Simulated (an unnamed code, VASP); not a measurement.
## TlGa in two plane-wave programs

One calculation is typed for both programs; each brings its own data sets. How far apart do they land? The cell is generated by rule, not measured, and may not be a known phase. The cell is taken from a series of runs on this material, whose earlier steps may have relaxed, scaled, displaced or heated it; both programs get it as it stands.

Method: plane waves, with VASP 6.6.1 beside it; PBE, in the unnamed code.

The structure was built from a prototype and need not be the compound's stable phase.

## 1. Starting point

Symmetry: Fm-3m, No. 225, cubic system. The conventional cell has a = 6.050 Å, b = 6.050 Å, c = 6.050 Å, α = 90.00°, β = 90.00°, γ = 90.00°. Nearest to Tl lie 6 Ga at 3.03 Å. Nearest to Ga lie 6 Tl at 3.03 Å. Farther neighbours are not listed.

## 2. The unnamed code: zone-centre phonons, PBE

The unnamed code runs on its default PAW (the set named soft_2) files.

Second derivatives magnify differences that forces hide, and they need a tight electronic threshold.

input.yaml

```yaml
crystal:
  lattice:
    - [0.0, 3.0250268527, 3.0250268527]
    - [3.0250268527, 0.0, 3.0250268527]
    - [3.0250268527, 3.0250268527, 0.0]
  atoms:
    - { symbol: Tl, position: [0.0, 0.0, 0.0] }
    - { symbol: Ga, position: [0.5, 0.5, 0.5] }
kpoints:
  mp_grid: { grid: [12, 12, 12] }
hamiltonian:
  xc: pbe
scf:
  occupations: { method: methfessel_paxton, width: 0.15 }
output:
  eigenvalues: true
phonons:
  method: dfpt
  qmesh: [4, 4, 4]
  temperatures: { t_max: 1000, t_step: 50 }
  qpath:
    path:
      - [[0.0, 0.0, 0.0], [0.5, 0.0, 0.5], [0.625, 0.25, 0.625]]
      - [[0.375, 0.375, 0.75], [0.0, 0.0, 0.0], [0.5, 0.5, 0.5], [0.5, 0.25, 0.75], [0.5, 0.0, 0.5]]
    npoints: 10
```

Started as:

```bash
$ dft run input.yaml --threads 4 --pin off --max-ram 8192MiB --backend cpu --events-out ev --progress --plain --runs-dir out
```

Numbers of over 12 decimals in the logs are rounded to 6 here.

What it wrote:

```text
Engine: dft, aarch64-unknown-linux-gnu
Pseudopotentials: kind: paw
Pseudopotential: Tl, paw, valence charge 13, recommended cutoff 420 eV (normal), Tl.paw
Pseudopotential: Ga, paw, valence charge 13, recommended cutoff 420 eV (normal), Ga.paw
Functional definition: PBE
  parameter kappa = 0.804
  parameter beta = 0.066725
  exchange = pbe_x(kappa = kappa, mu = beta*pi^2/3)
  correlation = pbe_c(beta = beta)
Crystal: 2 atoms, lattice volume = 55.363 Å³
Basis set: ecut = 420 eV, 1067 PW (Γ), exchange–correlation on 60×60×60 points (8 copies of the dense FFT grid, shifted against one another)
Bands: 17, of which v1, the nominal top of the filled ones, is band 13 counted from 1 (12 counted from 0)
Symmetry: 48 space group operations
k-points: 72 of 1728
Non-local potential: Tl, projectors of the file, l = 0: 2, l = 1: 2, l = 2: 2, l = 3: 1
Non-local potential: Ga, projectors of the file, l = 0: 2, l = 1: 2, l = 2: 3, l = 3: 1
PAW form: soft (Blöchl's): semilocal exchange-correlation on the pseudo side does not see the compensation charge
PAW one-centre angular grid: Tl, 590 points (default); XC on 64 Gauss nodes
PAW one-centre angular grid: Ga, 590 points (default); XC on 64 Gauss nodes
Initial density: superposition of atomic densities (neutral atoms: chi_scale 0, normalization atom), corrected by the library's trained network
Initial wavefunctions: pseudopotential atomic-orbital guess
Functional: x = pbe(κ = 0.804, μ = 0.219515), c = pbe(β = 0.066725)
SCF iter   1: F=—  HF=-15226.784030 eV  |F-HF|=—  |Δ(HF+E_count)|=         —  Δρ=6.68e-4  dr2=2.78e-4  ethr=1.77e-3  ⟨swp⟩=5.7  Hψ=6122  notcnv=0
preconditioner: auto → Kerker (q_TF=auto, 2.405 Å⁻¹)  [metal: Δε(μ)=0.041 eV  Ē_g=14.937 eV  σ=0.150 eV  W_gap=0.23  n_scr=14 (ndim 8)  ℏωp=25.4 eV  f_vac=0.000  D(μ)=1.28/eV (n_scr^D=8)]
SCF iter   2: F=—  HF=-15226.783016 eV  |F-HF|=—  |Δ(HF+E_count)|=   1.01e-3  S|Δr|=    0.00e0  Δρ=4.11e-4  dr2=1.37e-4  ethr=1.07e-6  ⟨swp⟩=2.1  Hψ=2486  notcnv=0
SCF iter   3: F=—  HF=-15226.783059 eV  |F-HF|=—  |Δ(HF+E_count)|=   4.36e-5  S|Δr|=    0.00e0  Δρ=3.78e-4  dr2=3.53e-5  ethr=5.27e-7  ⟨swp⟩=2.0  Hψ=2135  notcnv=0  defer=1
SCF iter   4: F=—  HF=-15226.783012 eV  |F-HF|=—  |Δ(HF+E_count)|=   4.70e-5  S|Δr|=    0.00e0  Δρ=1.15e-4  dr2=5.09e-6  ethr=1.36e-7  ⟨swp⟩=2.0  Hψ=2104  notcnv=0
SCF iter   5: F=—  HF=-15226.783010 eV  |F-HF|=—  |Δ(HF+E_count)|=   1.76e-6  S|Δr|=    0.00e0  Δρ=3.41e-5  dr2=7.19e-7  ethr=1.96e-8  ⟨swp⟩=2.4  Hψ=2127  notcnv=0
SCF iter   6: F=—  HF=-15226.783011 eV  |F-HF|=—  |Δ(HF+E_count)|=   6.21e-7  S|Δr|=    0.00e0  Δρ=1.81e-5  dr2=1.64e-7  ethr=2.76e-9  ⟨swp⟩=2.2  Hψ=1552  notcnv=0
SCF iter   7: F=—  HF=-15226.783011 eV  |F-HF|=—  |Δ(HF+E_count)|=   2.09e-8  S|Δr|=    0.00e0  Δρ=2.41e-6  dr2=4.63e-9  ethr=6.30e-10  ⟨swp⟩=2.0  Hψ=2121  notcnv=0
SCF iter   8: F=—  HF=-15226.783011 eV  |F-HF|=—  |Δ(HF+E_count)|=   6.95e-9  S|Δr|=    0.00e0  Δρ=4.50e-6  dr2=5.33e-9  ethr=1.78e-11  ⟨swp⟩=2.0  Hψ=2133  notcnv=0
SCF iter   9: F=—  HF=-15226.783011 eV  |F-HF|=—  |Δ(HF+E_count)|=   2.97e-9  S|Δr|=    0.00e0  Δρ=1.55e-6  dr2=6.64e-10  ethr=1.78e-11  ⟨swp⟩=2.0  Hψ=1631  notcnv=0
SCF iter  10: F=-15226.783011 eV  HF=-15226.783011 eV  |F-HF|=1.09e-11  |Δ(HF+E_count)|=  4.26e-10  S|Δr|=    0.00e0  Δρ=5.12e-8  dr2=1.70e-12  ethr=1.00e-12  ⟨swp⟩=5.2  Hψ=6564  notcnv=0
SCF 1 converged in 10 iterations: F = -15226.783011 eV  dr2 = 1.70e-12
  greatest PAW one-centre occupation: 0.995 electrons in one spin orbital (limit 2), on the Ga atom at site 1 (counted from 0), in its partial waves of l = 2
Initial density: read from a saved state, or passed on in memory by an earlier SCF of this step, an earlier step, the calling program or the single point that the run made first
iter 1 solved again at ethr=8.56e-8 eV; its pass at ethr=3.10e-3 eV (dr2=2.23e-5 eV) is discarded
SCF iter   1: F=—  HF=-15226.783010 eV  |F-HF|=—  |Δ(HF+E_count)|=         —  Δρ=6.44e-7  dr2=1.02e-10  ethr=8.56e-8  ⟨swp⟩=3.0  Hψ=9464  notcnv=0
eigensolver tolerance schedule: the retry pair's looser diagonalisation over-reported the residual by 219265.38 of it (diagonalisation noise at an unbounded share of the residual, at the tolerance the schedule requests for it); recorded, not acted on — ethr = c·dr2/N_el stays at c = 1.0e-1
preconditioner: auto → Kerker (q_TF=auto, 2.405 Å⁻¹)  [metal: Δε(μ)=0.041 eV  Ē_g=14.949 eV  σ=0.150 eV  W_gap=0.23  n_scr=14 (ndim 8)  ℏωp=25.4 eV  f_vac=0.000  D(μ)=1.28/eV (n_scr^D=8)]
SCF iter   2: F=—  HF=-15226.783011 eV  |F-HF|=—  |Δ(HF+E_count)|=   8.05e-7  S|Δr|=    0.00e0  Δρ=5.92e-7  dr2=9.12e-11  ethr=1.00e-12  ⟨swp⟩=2.8  Hψ=2812  notcnv=0
SCF iter   3: F=—  HF=-15226.783011 eV  |F-HF|=—  |Δ(HF+E_count)|=  8.37e-11  S|Δr|=    0.00e0  Δρ=3.06e-7  dr2=2.30e-11  ethr=1.00e-12  ⟨swp⟩=2.0  Hψ=1584  notcnv=0
SCF iter   4: F=-15226.783011 eV  HF=-15226.783011 eV  |F-HF|=7.28e-12  |Δ(HF+E_count)|=  2.00e-11  S|Δr|=    0.00e0  Δρ=1.60e-7  dr2=6.12e-12  ethr=1.00e-12  ⟨swp⟩=2.0  Hψ=3091  notcnv=0
SCF 2 converged in 4 iterations: F = -15226.783011 eV  dr2 = 6.12e-12
phonons: the bands overlap, so this run is a metal and interpolates without the dipole-dipole term. If the crystal is really an insulator or semiconductor, its LO-TO splitting is missing
NSCF: frozen V_eff on 72 k-points
NSCF: frozen V_eff on 163 k-points
DFPT response loops at q = (0, 0, 0) (fractional): preconditioner auto → Kerker (q_TF=auto, 2.405 Å⁻¹) (partly filled bands, converged f_vac=0.000); β = 1.00, the filter's whole step (`scf.mixing.beta` (0.50) is not read by the response loops under this deck's `scf.mixing.preconditioner`; to damp them name `kerker` or `kerker_dos`, under which they read `scf.mixing.beta`, and type it under 1.00, their step now; both keys bind the ground state too); Broyden in place of MSR1
NSCF: frozen V_eff on 1872 k-points
DFPT response loops at q = (0, 0, 0.25) (fractional): mixed as the last ones told, above
NSCF: frozen V_eff on 952 k-points
DFPT response loops at q = (0, 0, -0.5) (fractional): mixed as the last ones told, above
NSCF: frozen V_eff on 1020 k-points
DFPT response loops at q = (0, 0.25, 0.25) (fractional): mixed as the last ones told, above
NSCF: frozen V_eff on 3456 k-points
DFPT response loops at q = (0, 0.25, -0.5) (fractional): mixed as the last ones told, above
NSCF: frozen V_eff on 1872 k-points
DFPT response loops at q = (0, 0.25, -0.25) (fractional): mixed as the last ones told, above
NSCF: frozen V_eff on 560 k-points
DFPT response loops at q = (0, -0.5, -0.5) (fractional): mixed as the last ones told, above
NSCF: frozen V_eff on 1020 k-points
DFPT response loops at q = (0.25, -0.5, -0.25) (fractional): mixed as the last ones told, above
SCF converged after 10 iterations
Stability not checked: this state was not tested for a lower state beside it, because cold or Methfessel-Paxton smearing, or corrected tetrahedra, fill the levels in a way that the test cannot read (fill_not_monotonic; see scf.lower_state_search)
Free energy (F): -15226.783011 eV
Harris-Foulkes:  -15226.783011 eV  (|F-HF|=1.09e-11)
Internal energy: -15226.782510 eV  (E = F + TS)
E sigma→0 (E₀):  -15226.782886 eV
Entropy (-TS):   -0.000501 eV (-0.251 meV/atom)
Fermi energy:    8.043634 eV
--- Per-component energies (eV) ---
  E_band       = -77.689753
  E_kinetic    = 447.203995
  E_local      = -2976.103831  (includes V_loc(G=0)·N_el)
  E_nonlocal   = 738.185884
  E_hartree    = 1294.671779
  E_xc         = -299.055214
  E_vxc        = -198.856588  (∫ρ·V_xc dr)
  E_paw        = -12149.167388  (= ΣΔE_a)
  E_vpaw       = -677.462697  (= ΣTr[D̂ρ^β])
  E_aug_tail   = -0.000096  (compensation charges beyond the density's cutoff)
  E_ewald      = -2282.517640
  E_smearing   = -0.000501  (= −TS)
  E_closure    = 0.000000  (closes the sum)
  Σ components = -15226.783011   (vs F -15226.783011, Δ=0.00e0)
--- Band table (eV; the first three rows and the last of 72) ---
  k-point 0: bands = [... 9 lower, -3.2960, -1.5221, 8.6896, 10.1067, 10.1067, 10.1067, 15.5595, 15.5595]
  k-point 1: bands = [... 9 lower, -3.2986, -1.4346, 7.9205, 10.1243, 10.1243, 10.6568, 14.9216, 15.1243]
  k-point 2: bands = [... 9 lower, -3.2880, -1.1711, 6.6298, 10.1853, 10.1853, 11.2615, 14.0937, 14.2828]
  k-point 71: bands = [... 9 lower, -3.2035, 2.4796, 3.2464, 5.9731, 5.9731, 12.0765, 12.6535, 15.7862]
--- Phonons (Γ-DFPT): 2 representative perturbations + reference (Σ response iterations 6) ---
  ASR residual: 1.283e-4 → 0.000e0 eV/Å²; symmetrization residual: 2.104e-5 eV/Å²
  ASR residual per site (eV/Å²): 7.68e-5 1.28e-4
  Γ frequencies (cm⁻¹): 0.00 0.00 0.00 94.54 94.54 94.54
--- Phonons (arbitrary-q DFPT): 8 irreducible q on the 4×4×4 mesh ---
  q = [0.0000, 0.0000, 0.0000] (star 1, of the zone-centre solve; hermiticity 2.46e-5, symmetrization 5.28e-12): -0.00 0.00 0.00 94.54 94.54 94.54
  q = [0.0000, 0.0000, 0.2500] (star 8, 2 solved perturbations on 936 of 1728 k-point pairs; hermiticity 1.08e-5, symmetrization 4.61e-12): 28.04 28.04 32.95 90.66 90.66 92.33
  q = [0.0000, 0.0000, -0.5000] (star 4, 2 solved perturbations on 476 of 1728 k-point pairs; hermiticity 1.34e-13, symmetrization 8.23e-12): 50.09 50.46 50.46 66.48 73.56 73.56
  q = [0.0000, 0.2500, 0.2500] (star 6, 4 solved perturbations in 1608 linear systems a pass and spin channel, the states on 510 of 1728 k-point pairs; hermiticity 1.22e-5, symmetrization 1.63e-12): -16.32 -16.32 41.68 70.64 101.56 101.56
  q = [0.0000, 0.2500, -0.5000] (star 24, 4 solved perturbations in 5328 linear systems a pass and spin channel, the states on 1728 of 1728 k-point pairs; hermiticity 4.96e-6, symmetrization 3.22e-12): 15.06 24.12 26.68 92.48 94.32 95.06
  q = [0.0000, 0.2500, -0.2500] (star 12, 4 solved perturbations in 2892 linear systems a pass and spin channel, the states on 936 of 1728 k-point pairs; hermiticity 1.18e-5, symmetrization 3.10e-12): -15.58 28.68 44.55 64.89 66.44 106.36
  q = [0.0000, -0.5000, -0.5000] (star 3, 4 solved perturbations in 886 linear systems a pass and spin channel, the states on 280 of 1728 k-point pairs; hermiticity 7.46e-6, symmetrization 3.68e-12): -15.15 -15.15 -7.67 102.62 102.62 115.85
  q = [0.2500, -0.5000, -0.2500] (star 6, 4 solved perturbations in 1544 linear systems a pass and spin channel, the states on 510 of 1728 k-point pairs; hermiticity 1.79e-6, symmetrization 2.17e-12): -16.05 -16.05 46.02 63.55 106.72 106.72
  sum rule: each row above includes the acoustic sum rule's correction from the zone centre's row sums; it moved no ω² by more than (0.71 cm⁻¹)²
  mesh force constants: q→R imaginary residual 9.21e-18; ASR residual 1.283e-4 → 0.000e0 eV/Å²; symmetrization residual 1.998e-15 eV/Å²
  interpolated dispersion: 62 rows × 6 modes
  density of states and harmonic sums: on the 20×20×20 q-mesh, interpolated from the force constants of a 4×4×4 supercell (no non-analytic term)
  largest difference from the sums on the solved wave vectors: F 2.96e-2 eV, S 3.20e-5 and C_V 1.29e-6 eV/K
  zero-point energy: 0.020590 eV/cell   skipped modes (ω ≤ 0): 213, of them read as no rigid motion or as one in doubt: 210 (7.646e-1 modes/cell left out, lowest -18.86 cm⁻¹)   left out of the sums: 1.28e-1 of the cell's modes: C_V's classical limit lies that fraction below 3 k_B per atom; for a crystal, a wire or a layer, F and S can be off by more, and a phonons.interpolated_qmesh denser along its periods is the remedy for the sampling
```

Elapsed: 4.9 min, on 4 threads of Arm Neoverse V2, shared host; peak memory 3.6 GiB.

[end of part 1 of 2]

[Lines on the potential files, build, host, timing and source positions are cut from VASP's logs without a mark.]

[Logs are printed without paths, hosts, clocks, repeated set-up lines and the standing remarks that a program may print on its own settings, such as how far it seeks lower states.]

[Hosts, paths, dates, database ids (printed as entryN), source tags and the programs' standing remarks are cut or masked in the printed files.]

[VASP runs that did not converge can be left out without a line of their own.]
